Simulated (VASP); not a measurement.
These are PBE GGA, VASP's PBE PAW potentials (set 64) (plane waves; VASP 6.6.1) values and carry that method's errors.

The input files of a VASP run:

**POSCAR**
```
TaC(100) slab
1
    3.1668175618     0.0000000000     0.0000000000
    0.0000000000     3.1668175618    -0.0000000000
   -0.0000000000    -0.0000000000    28.4980804753
Ta C
6 6
Direct
  0.0000000000   0.5000000000   0.3035590000
  0.5000000000   0.0000000000   0.3821350000
  0.0000000000   0.5000000000   0.4607120000
  0.5000000000   0.0000000000   0.5392880000
  0.0000000000   0.5000000000   0.6178650000
  0.5000000000   0.0000000000   0.6964410000
  0.0000000000   0.5000000000   0.3821350000
  0.5000000000   0.0000000000   0.3035590000
  0.0000000000   0.5000000000   0.5392880000
  0.5000000000   0.0000000000   0.4607120000
  0.0000000000   0.5000000000   0.6964410000
  0.5000000000   0.0000000000   0.6178650000
```

File KPOINTS:
```
Automatic mesh
0
Gamma
9 9 1
0 0 0
```

INCAR:
```
# general
SYSTEM   =  TaC(100) slab
PREC     =  Normal
ENCUT    =  450
LREAL    =  F   # projection in real space or not
LASPH    =  T   # aspherical one-centre terms

# electronic loop
EDIFF    =  1E-5   # SCF stop (eV)
NELM     =  100
NELMIN   =  4
ALGO     =  Normal   # blocked Davidson
LMAXMIX  =  6   # l cut-off of mixed one-centre charges

# smearing
ISMEAR   =  1
SIGMA    =  0.1   # width (eV)

# functional
GGA      =  PE

# ions
IBRION   =  2
NSW      =  50
ISIF     =  2   # forces and stress, cell fixed
EDIFFG   =  -0.03

# output
LWAVE    =  T
LCHARG   =  F

# other
LDIPOL   =  T
IDIPOL   =  3
DIPOL    =  0.5 0.5 0.5
```

POTCAR, in this order: Ta_pv C (PBE.64 set). Program: vasp_std.

The resulting files:

### OSZICAR
```
...
DAV:  26    -0.130789163995E+03   -0.81955E-05   -0.61921E-07  1052   0.304E-03
   1 F= -.13078916E+03 E0= -.13079020E+03  d E =-.130789E+03
       N       E                     dE             d eps       ncg     rms          rms(c)
DAV:   1    -0.129966190006E+03    0.82297E+00   -0.17921E+02  1620   0.713E+01    0.479E+00
DAV:   2    -0.131372324743E+03   -0.14061E+01   -0.16021E+01  1886   0.193E+01    0.260E+00
DAV:   3    -0.131443770080E+03   -0.71445E-01   -0.15700E+00  2014   0.675E+00    0.161E+00
DAV:   4    -0.131365238039E+03    0.78532E-01   -0.13616E+00  2048   0.704E+00    0.912E-01
DAV:   5    -0.131329890816E+03    0.35347E-01   -0.28011E-01  2100   0.258E+00    0.363E-01
DAV:   6    -0.131329189225E+03    0.70159E-03   -0.32329E-02  2026   0.114E+00    0.212E-01
DAV:   7    -0.131329132922E+03    0.56303E-04   -0.47280E-03  2026   0.338E-01    0.990E-02
DAV:   8    -0.131329123126E+03    0.97958E-05   -0.62669E-04  2000   0.140E-01    0.415E-02
DAV:   9    -0.131329105103E+03    0.18023E-04   -0.25717E-04  2162   0.896E-02    0.214E-02
DAV:  10    -0.131329109613E+03   -0.45106E-05   -0.38979E-05  1584   0.375E-02
   2 F= -.13132911E+03 E0= -.13132951E+03  d E =-.539946E+00
       N       E                     dE             d eps       ncg     rms          rms(c)
DAV:   1    -0.131324642983E+03    0.44621E-02   -0.27117E+00  1620   0.863E+00    0.578E-01
DAV:   2    -0.131348653796E+03   -0.24011E-01   -0.27807E-01  2008   0.254E+00    0.425E-01
DAV:   3    -0.131345065305E+03    0.35885E-02   -0.79700E-02  2040   0.180E+00    0.307E-01
DAV:   4    -0.131343247313E+03    0.18180E-02   -0.18760E-02  2064   0.766E-01    0.117E-01
DAV:   5    -0.131343042317E+03    0.20500E-03   -0.37903E-03  1998   0.395E-01    0.582E-02
DAV:   6    -0.131343011219E+03    0.31098E-04   -0.56728E-04  1984   0.157E-01    0.255E-02
DAV:   7    -0.131343004177E+03    0.70418E-05   -0.74151E-05  2034   0.378E-02
   3 F= -.13134300E+03 E0= -.13134380E+03  d E =-.553840E+00
       N       E                     dE             d eps       ncg     rms          rms(c)
DAV:   1    -0.131318190763E+03    0.24820E-01   -0.10027E+01  1626   0.167E+01    0.619E-01
DAV:   2    -0.131376600088E+03   -0.58409E-01   -0.64415E-01  1690   0.423E+00    0.325E-01
DAV:   3    -0.131377318174E+03   -0.71809E-03   -0.31044E-02  2048   0.101E+00    0.212E-01
DAV:   4    -0.131376696729E+03    0.62144E-03   -0.22800E-02  2112   0.911E-01    0.132E-01
DAV:   5    -0.131376039679E+03    0.65705E-03   -0.55619E-03  2048   0.459E-01    0.524E-02
DAV:   6    -0.131376051406E+03   -0.11727E-04   -0.46760E-04  2052   0.995E-02    0.206E-02
DAV:   7    -0.131376047341E+03    0.40646E-05   -0.71229E-05  1818   0.476E-02
   4 F= -.13137605E+03 E0= -.13137658E+03  d E =-.330432E-01
       N       E                     dE             d eps       ncg     rms          rms(c)
DAV:   1    -0.131375184636E+03    0.86677E-03   -0.27630E-01  1620   0.278E+00    0.104E-01
DAV:   2    -0.131376797549E+03   -0.16129E-02   -0.17801E-02  1688   0.709E-01    0.569E-02
DAV:   3    -0.131376838788E+03   -0.41239E-04   -0.11896E-03  2072   0.202E-01    0.406E-02
DAV:   4    -0.131376789775E+03    0.49014E-04   -0.74555E-04  2084   0.171E-01    0.212E-02
DAV:   5    -0.131376781722E+03    0.80525E-05   -0.12380E-04  1780   0.648E-02    0.910E-03
DAV:   6    -0.131376782359E+03   -0.63648E-06   -0.11752E-05  1210   0.172E-02
   5 F= -.13137678E+03 E0= -.13137726E+03  d E =-.337782E-01
       N       E                     dE             d eps       ncg     rms          rms(c)
DAV:   1    -0.131377022261E+03   -0.24054E-03   -0.42763E-01  1620   0.340E+00    0.157E-01
DAV:   2    -0.131378719385E+03   -0.16971E-02   -0.20589E-02  1648   0.717E-01    0.862E-02
DAV:   3    -0.131378687115E+03    0.32270E-04   -0.83652E-04  2040   0.156E-01    0.403E-02
DAV:   4    -0.131378684961E+03    0.21534E-05   -0.17029E-04  1978   0.780E-02    0.145E-02
DAV:   5    -0.131378685801E+03   -0.83969E-06   -0.50817E-05  1728   0.422E-02
   6 F= -.13137869E+03 E0= -.13137924E+03  d E =-.190344E-02
       N       E                     dE             d eps       ncg     rms          rms(c)
DAV:   1    -0.131378584702E+03    0.10026E-03   -0.74752E-02  1620   0.142E+00    0.667E-02
DAV:   2    -0.131378891164E+03   -0.30646E-03   -0.37055E-03  1706   0.302E-01    0.381E-02
DAV:   3    -0.131378898492E+03   -0.73274E-05   -0.34082E-04  2026   0.112E-01    0.232E-02
DAV:   4    -0.131378889161E+03    0.93305E-05   -0.31669E-04  1898   0.113E-01    0.139E-02
DAV:   5    -0.131378881209E+03    0.79520E-05   -0.66431E-05  1546   0.488E-02
   7 F= -.13137888E+03 E0= -.13137945E+03  d E =-.209885E-02
       N       E                     dE             d eps       ncg     rms          rms(c)
DAV:   1    -0.131378635728E+03    0.25343E-03   -0.30446E-01  1620   0.296E+00    0.115E-01
DAV:   2    -0.131380036601E+03   -0.14009E-02   -0.16812E-02  1668   0.722E-01    0.610E-02
DAV:   3    -0.131380112826E+03   -0.76224E-04   -0.23673E-03  2160   0.309E-01    0.506E-02
DAV:   4    -0.131380001001E+03    0.11183E-03   -0.94069E-04  2208   0.185E-01    0.192E-02
DAV:   5    -0.131380002767E+03   -0.17664E-05   -0.79640E-05  1744   0.534E-02
   8 F= -.13138000E+03 E0= -.13138071E+03  d E =-.112156E-02
       N       E                     dE             d eps       ncg     rms          rms(c)
DAV:   1    -0.131376000451E+03    0.40005E-02   -0.10876E+00  1620   0.560E+00    0.219E-01
DAV:   2    -0.131380999765E+03   -0.49993E-02   -0.59858E-02  1638   0.136E+00    0.115E-01
DAV:   3    -0.131381271558E+03   -0.27179E-03   -0.78652E-03  2152   0.567E-01    0.933E-02
DAV:   4    -0.131380899202E+03    0.37236E-03   -0.33286E-03  2202   0.347E-01    0.358E-02
DAV:   5    -0.131380899299E+03   -0.96989E-07   -0.29239E-04  1940   0.103E-01    0.158E-02
DAV:   6    -0.131380899529E+03   -0.23005E-06   -0.41983E-05  1746   0.308E-02
   9 F= -.13138090E+03 E0= -.13138183E+03  d E =-.201832E-02
       N       E                     dE             d eps       ncg     rms          rms(c)
DAV:   1    -0.131378446913E+03    0.24524E-02   -0.51230E-01  1620   0.372E+00    0.175E-01
DAV:   2    -0.131381510700E+03   -0.30638E-02   -0.33785E-02  1658   0.929E-01    0.986E-02
DAV:   3    -0.131381516101E+03   -0.54002E-05   -0.11857E-03  1912   0.201E-01    0.507E-02
DAV:   4    -0.131381561276E+03   -0.45175E-04   -0.13388E-03  2130   0.238E-01    0.363E-02
DAV:   5    -0.131381491285E+03    0.69991E-04   -0.56824E-04  1858   0.143E-01    0.134E-02
DAV:   6    -0.131381491771E+03   -0.48571E-06   -0.26728E-05  1440   0.274E-02
  10 F= -.13138149E+03 E0= -.13138244E+03  d E =-.592242E-03
       N       E                     dE             d eps       ncg     rms          rms(c)
DAV:   1    -0.131381476599E+03    0.14686E-04   -0.30519E-03  1626   0.288E-01    0.137E-02
DAV:   2    -0.131381494304E+03   -0.17705E-04   -0.19819E-04  1676   0.711E-02    0.758E-03
DAV:   3    -0.131381494638E+03   -0.33431E-06   -0.75546E-06  1078   0.172E-02    0.396E-03
DAV:   4    -0.131381494688E+03   -0.50029E-07   -0.79011E-06  1162   0.196E-02
  11 F= -.13138149E+03 E0= -.13138244E+03  d E =-.595159E-03
       N       E                     dE             d eps       ncg     rms          rms(c)
DAV:   1    -0.131381451792E+03    0.42846E-04   -0.14626E-01  1620   0.182E+00    0.735E-02
DAV:   2    -0.131381801983E+03   -0.35019E-03   -0.45300E-03  1850   0.359E-01    0.418E-02
DAV:   3    -0.131381813161E+03   -0.11178E-04   -0.69809E-04  2096   0.173E-01    0.311E-02
DAV:   4    -0.131381779103E+03    0.34058E-04   -0.35644E-04  1800   0.114E-01    0.152E-02
DAV:   5    -0.131381778250E+03    0.85362E-06   -0.47759E-05  1654   0.414E-02
  12 F= -.13138178E+03 E0= -.13138274E+03  d E =-.283562E-03
```

OUTCAR:
```
------------------------ aborting loop because EDIFF is reached ----------------------------------------
  FORCE on cell =-STRESS in cart. coord.  units (eV):
  Direction    XX          YY          ZZ          XY          YZ          ZX
  --------------------------------------------------------------------------------------
  Total       -4.7881598     -4.7881598     -0.2462776      0.0000000      0.0000000      0.0000000
  in kB      -26.8421637    -26.8421637     -1.3806186      0.0000000      0.0000000      0.0000000
  external PRESSURE =     -18.3549820 kB  Pullay stress =       0.0000000 kB
  volume of cell :      285.80
      direct lattice vectors                 reciprocal lattice vectors
     3.166817562  0.000000000  0.000000000     0.315774427  0.000000000  0.000000000
     0.000000000  3.166817562  0.000000000     0.000000000  0.315774427  0.000000000
     0.000000000  0.000000000 28.498080475     0.000000000  0.000000000  0.035090083
 POSITION                                       TOTAL-FORCE (eV/Angst)
 -----------------------------------------------------------------------------------
      0.00000      1.58341      8.79490        -0.000000      0.000000      0.000299
      1.58341      3.16682     10.93631         0.000000      0.000000     -0.008734
      0.00000      1.58341     13.09719        -0.000000      0.000000      0.000426
      1.58341      0.00000     15.40089         0.000000     -0.000000     -0.000426
      3.16682      1.58341     17.56177        -0.000000     -0.000000      0.008734
      1.58341      0.00000     19.70318        -0.000000      0.000000     -0.000299
      0.00000      1.58341     10.87488        -0.000000      0.000000      0.003129
      1.58341      0.00000      8.59434        -0.000000      0.000000      0.005834
      0.00000      1.58341     15.34440        -0.000000      0.000000      0.000541
      1.58341      3.16682     13.15368        -0.000000     -0.000000     -0.000541
      0.00000      1.58341     19.90374        -0.000000      0.000000     -0.005834
      1.58341      3.16682     17.62320        -0.000000     -0.000000     -0.003129
 -----------------------------------------------------------------------------------
    total drift:                                0.000000      0.000000      0.000000
  FREE ENERGIE OF THE ION-ELECTRON SYSTEM (eV)
  ---------------------------------------------------
  free  energy   TOTEN  =      -131.3817782497 eV

  energy  without entropy=     -131.3846582020  energy(sigma->0) =     -131.38273823

 reached required accuracy - stopping structural energy minimisation
```
(Selected blocks of OUTCAR.)

### CONTCAR
```
TaC(100) slab
   1.00000000000000
     3.1668175617999998    0.0000000000000000    0.0000000000000000
     0.0000000000000000    3.1668175617999998    0.0000000000000000
     0.0000000000000000    0.0000000000000000   28.4980804753000001
  Ta              C
     6     6
Direct
     0.0000000000000000    0.5000000000000000    0.3086137923105468
     0.5000000000000000    1.0000000000000000    0.3837559962964222
     0.0000000000000000    0.5000000000000000    0.4595815826575856
     0.5000000000000000    0.0000000000000000    0.5404184173424142
     1.0000000000000000    0.5000000000000000    0.6162440037035778
     0.5000000000000000    0.0000000000000000    0.6913862076894532
     0.0000000000000000    0.5000000000000000    0.3816003550471375
     0.5000000000000000    0.0000000000000000    0.3015762090664511
     0.0000000000000000    0.5000000000000000    0.5384363600562108
     0.5000000000000000    1.0000000000000000    0.4615636399437892
     0.0000000000000000    0.5000000000000000    0.6984237909335490
     0.5000000000000000    1.0000000000000000    0.6183996449528624
```

At this cut-off the stress carries a Pulay error, which pulls relaxed volumes low.

The cell is a thin slab with vacuum, built from TaC (rock salt): (100) face.
